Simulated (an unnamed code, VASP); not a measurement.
# HfO2 in two plane-wave programs, part 3 of 3

Wanted: the spread between two codes on one cell, functional and k mesh. The cell is generated by rule, not measured, and may not be a known phase. The cell is taken from a series of runs on this material, whose earlier steps may have relaxed, scaled, displaced or heated it; both programs get it as it stands.

VASP 6.6.1 and the unnamed code.

So far: Starting point; the unnamed code: zone-centre phonons, LDA; VASP: zone-centre phonons, LDA.

## (3) VASP: zone-centre phonons, LDA (continued)

Level of this step: LDA; plane waves and PAW (Hf_pv, O); invented cell (VASP).

From OUTCAR (step 3):

```text
ion  position               nearest neighbor table
   1  0.000  0.000  0.000-   2 2.06   3 2.06   2 2.06   3 2.06   3 2.06   2 2.06
   2  0.333  0.667  0.207-   1 2.06   1 2.06   1 2.06
   3  0.667  0.333  0.793-   1 2.06   1 2.06   1 2.06

  LATTYP: Found a hexagonal cell.
 ALAT       =     3.1770080182
 C/A-ratio  =     1.4347441954

 Subroutine GETGRP returns: Found 12 space group operations
 (whereof 12 operations were pure point group operations)

The static configuration has the point symmetry D_3d.

 Found     43 irreducible k-points:

   k-points           NKPTS =     43   k-points in BZ     NKDIM =     43   number of bands    NBANDS=     17

   dimension x,y,z NGX =    28 NGY =   28 NGZ =   36
   dimension x,y,z NGXF=    56 NGYF=   56 NGZF=   72

   ENCUT  =  600.0 eV  44.10 Ry    6.64 a.u.   6.35  6.35  9.10*2*pi/ulx,y,z

   NELECT =      22.0000    total number of electrons

 k-points in reciprocal lattice and weights: Automatic mesh
   0.00000000  0.00000000  0.00000000       0.003
   0.11111111  0.00000000  0.00000000       0.019
   0.22222222  0.00000000  0.00000000       0.019
   0.33333333 -0.00000000  0.00000000       0.019
   0.44444444  0.00000000  0.00000000       0.019
   0.11111111  0.11111111  0.00000000       0.019
   0.22222222  0.11111111  0.00000000       0.037
   0.33333333  0.11111111  0.00000000       0.037
   0.44444444  0.11111111  0.00000000       0.019
[...]
0.33333333  0.22222222  0.50000000       0.037
   0.33333333  0.33333333  0.50000000       0.006

 average (electrostatic) potential at core
       1 -39.4795       2 -73.1335       3 -73.1335

  Total        0.7404857      0.7404857      0.3268349     -0.0000000      0.0000000      0.0000000
  in kB       29.7760593     29.7760593     13.1425290     -0.0000000      0.0000000      0.0000000
  external PRESSURE =      24.2315492 kB  Pullay stress =       0.0000000 kB

  energy-cutoff  :      600.00
  volume of cell :       39.84
      direct lattice vectors                 reciprocal lattice vectors
     3.177008018  0.000000000  0.000000000     0.314761560  0.181727671  0.000000000
    -1.588504009  2.751369652  0.000000000     0.000000000  0.363455343  0.000000000
     0.000000000  0.000000000  4.558193813     0.000000000  0.000000000  0.219385143

 POSITION                                       TOTAL-FORCE (eV/Angst)
 -----------------------------------------------------------------------------------
      0.00000      0.00000      0.00000         0.000000      0.000000      0.000000
     -0.00000      1.83425      0.94403        -0.000000      0.000000      0.205007
      1.58850      0.91712      3.61416         0.000000     -0.000000     -0.205007
 -----------------------------------------------------------------------------------
    total drift:                               -0.000000      0.000000      0.000000

 MACROSCOPIC STATIC DIELECTRIC TENSOR (including local field effects in DFT)
 ------------------------------------------------------
           4.820444    -0.000000     0.000000
          -0.000000     4.820444     0.000000
          -0.000000     0.000000     2.711846
 ------------------------------------------------------

 PIEZOELECTRIC TENSOR (including local field effects)  for field in x, y, z        (C/m^2)
          XX          YY          ZZ          XY          YZ          ZX
  --------------------------------------------------------------------------------
  x     0.00000     0.00000     0.00000     0.00000     0.00000     0.00000
  y     0.00000     0.00000     0.00000     0.00000     0.00000     0.00000
  z     0.00000     0.00000     0.00000     0.00000     0.00000     0.00000

 BORN EFFECTIVE CHARGES (including local field effects) (in |e|, cummulative output)
 ---------------------------------------------------------------------------------
 ion    1
    1     6.11958    -0.00000     0.00000
    2    -0.00000     6.11958     0.00000
    3     0.00000     0.00000     2.48182
 ion    2
    1    -3.05979     0.00000     0.00000
    2     0.00000    -3.05979     0.00000
    3     0.00000     0.00000    -1.24091
 ion    3
    1    -3.05979     0.00000     0.00000
    2     0.00000    -3.05979     0.00000
    3     0.00000    -0.00000    -1.24091

 Eigenvectors and eigenvalues of the dynamical matrix
 ----------------------------------------------------

   1 f  =   17.254718 THz   108.414588 2PiTHz  575.555423 cm-1    71.359746 meV
             X         Y         Z           dx          dy          dz
      0.000000  0.000000  0.000000    -0.000000    0.000000   -0.000000
     -0.000000  1.834246  0.944035    -0.000000    0.000000   -0.707107
      1.588504  0.917123  3.614159     0.000000   -0.000000    0.707107

   2 f  =   16.754686 THz   105.272796 2PiTHz  558.876162 cm-1    69.291782 meV
             X         Y         Z           dx          dy          dz
      0.000000  0.000000  0.000000     0.000000   -0.000000    0.000000
     -0.000000  1.834246  0.944035    -0.649041    0.280618    0.000000
      1.588504  0.917123  3.614159     0.649041   -0.280618   -0.000000

   3 f  =   16.754686 THz   105.272796 2PiTHz  558.876162 cm-1    69.291782 meV
             X         Y         Z           dx          dy          dz
      0.000000  0.000000  0.000000     0.000000    0.000000    0.000000
     -0.000000  1.834246  0.944035    -0.280618   -0.649041    0.000000
      1.588504  0.917123  3.614159     0.280618    0.649041   -0.000000

   4 f  =   13.414398 THz    84.285148 2PiTHz  447.456150 cm-1    55.477467 meV
             X         Y         Z           dx          dy          dz
      0.000000  0.000000  0.000000    -0.000000    0.000000    0.389909
     -0.000000  1.834246  0.944035     0.000000   -0.000000   -0.651142
      1.588504  0.917123  3.614159     0.000000    0.000000   -0.651142

   5 f  =    9.599001 THz    60.312302 2PiTHz  320.188209 cm-1    39.698261 meV
             X         Y         Z           dx          dy          dz
      0.000000  0.000000  0.000000    -0.357865    0.154726    0.000000
     -0.000000  1.834246  0.944035     0.597679   -0.258412    0.000000
      1.588504  0.917123  3.614159     0.597679   -0.258412    0.000000

   6 f  =    9.599001 THz    60.312302 2PiTHz  320.188209 cm-1    39.698261 meV
             X         Y         Z           dx          dy          dz
      0.000000  0.000000  0.000000    -0.154726   -0.357865    0.000000
     -0.000000  1.834246  0.944035     0.258412    0.597679    0.000000
      1.588504  0.917123  3.614159     0.258412    0.597679    0.000000

   7 f/i=    0.000048 THz     0.000299 2PiTHz    0.001589 cm-1     0.000197 meV
             X         Y         Z           dx          dy          dz
      0.000000  0.000000  0.000000     0.000000    0.000000    0.920854
     -0.000000  1.834246  0.944035     0.000000    0.000000    0.275707
      1.588504  0.917123  3.614159     0.000000    0.000000    0.275707

   8 f/i=    0.000252 THz     0.001580 2PiTHz    0.008389 cm-1     0.001040 meV
             X         Y         Z           dx          dy          dz
      0.000000  0.000000  0.000000     0.238432   -0.889462   -0.000000
     -0.000000  1.834246  0.944035     0.071381   -0.266286   -0.000000
      1.588504  0.917123  3.614159     0.071381   -0.266286   -0.000000

   9 f/i=    0.000252 THz     0.001580 2PiTHz    0.008389 cm-1     0.001040 meV
             X         Y         Z           dx          dy          dz
      0.000000  0.000000  0.000000     0.889462    0.238432   -0.000000
     -0.000000  1.834246  0.944035     0.266286    0.071381   -0.000000
      1.588504  0.917123  3.614159     0.266286    0.071381   -0.000000

 MACROSCOPIC STATIC DIELECTRIC TENSOR IONIC CONTRIBUTION
 ------------------------------------------------------
          16.626412    -0.000000    -0.000000
          -0.000000    16.626412     0.000000
          -0.000000     0.000000     1.400133
 ------------------------------------------------------

 ELASTIC MODULI CONTR FROM IONIC RELAXATION (kBar)
 Direction    XX          YY          ZZ          XY          YZ          ZX
 --------------------------------------------------------------------------------
 XX       -1125.8435   -798.1972  -1092.4655      0.0000    441.0589     -0.0000
 YY        -798.1972  -1125.8435  -1092.4655      0.0000   -441.0589      0.0000
 ZZ       -1092.4655  -1092.4655  -1240.5983      0.0000      0.0000     -0.0000
 XY           0.0000      0.0000      0.0000   -163.8231      0.0000    475.4457
 YZ         441.0589   -441.0589      0.0000      0.0000  -1187.4572      0.0000
 ZX          -0.0000      0.0000     -0.0000    475.4457      0.0000  -1379.8335
 --------------------------------------------------------------------------------

 PIEZOELECTRIC TENSOR IONIC CONTR  for field in x, y, z        (C/m^2)
          XX          YY          ZZ          XY          YZ          ZX
  --------------------------------------------------------------------------------
  x    -0.00000     0.00000    -0.00000    -0.00000     0.00000     0.00000
  y     0.00000     0.00000     0.00000    -0.00000     0.00000     0.00000
  z     0.00000     0.00000     0.00000     0.00000     0.00000    -0.00000
```

## (4) Comparison

Known differences besides the potentials themselves: the two LDA forms differ slightly; fixed occupations in the unnamed code, narrow Gaussian smearing in VASP; VASP's response is taken on the typed mesh, the unnamed code refines its own for the field response alone; the data sets hold 24 valence electrons in the unnamed code (on norm-conserving files, of PseudoDojo where its log says so) and 22 in VASP; the cutoff is 979.61 eV in the unnamed code and 600 eV in VASP; VASP's log shows a relativistic correction to its local exchange, the unnamed code's none; the unnamed code's log warns that its cutoff lies below the recommended one. Total energies have different zeros and are not compared.

Compared:

```
                                     quantity  unnamed  VASP  difference
                                        ε∞ xx    4.74   4.82     -1.74 %
                                        ε∞ yy    4.74   4.82     -1.74 %
                                        ε∞ zz    2.70   2.71     -0.58 %
Born charge of Hf1 (mean of the diagonal) (e)    4.90   4.91        0.00
 Born charge of O2 (mean of the diagonal) (e)   -2.45  -2.45        0.00
                   optical mode 1 to 2 (cm⁻¹)   303.1  320.2     -5.35 %
                        optical mode 3 (cm⁻¹)   444.2  447.5     -0.73 %
                   optical mode 4 to 5 (cm⁻¹)   551.0  558.9     -1.41 %
                        optical mode 6 (cm⁻¹)   573.4  575.6     -0.37 %
```

Modes are paired by rising frequency, not by their patterns, so a pair may set unlike modes beside each other; they are those without the splitting of longitudinal modes.

## (5) Results

* r.m.s. difference of the optical zone-centre modes, each program's sorted by frequency (zone-centre phonons, LDA): 11 cm⁻¹
* difference in optical mode 1 to 2 (zone-centre phonons, LDA): -5.3 %

In words: The r.m.s. difference of the optical zone-centre modes, each program's sorted by frequency is 11 cm⁻¹ (zone-centre phonons, LDA). The data sets hold unlike numbers of valence electrons (24 in the unnamed code and 22 in VASP), so part of the differences may come from the potentials. Among the rows given in per cent, the largest difference of the zone-centre phonons, LDA pair is in optical mode 1 to 2, -5.3 %. What causes the difference of the zone-centre phonons, LDA pair stays open here; the unnamed code's own log doubts the convergence of this run. How closely two codes agree says nothing of how well the functional describes the real material.

What the underlying runs cost (LDA, HfO2, 3 atoms, k-mesh 9×9×4), on shared hosts:

| program | run | cutoff | hardware | wall time |
| --- | --- | --- | --- | --- |
| VASP | DFPT phonons and dielectric response | 600 eV | 2 MPI ranks of AMD EPYC 9R45 (Zen 5) | not given |
| unnamed code | DFPT phonons | 979.6 eV | 8 threads of Arm Neoverse V1 | 28 s |

[Lines on the potential files, build, host, timing and source positions are cut from VASP's logs without a mark.]

[Logs are printed without paths, hosts, clocks, repeated set-up lines and the standing remarks that a program may print on its own settings, such as how far it seeks lower states.]

[Hosts, paths, dates, database ids (printed as entryN), source tags and the programs' standing remarks are cut or masked in the printed files.]

[VASP runs that did not converge can be left out without a line of their own.]
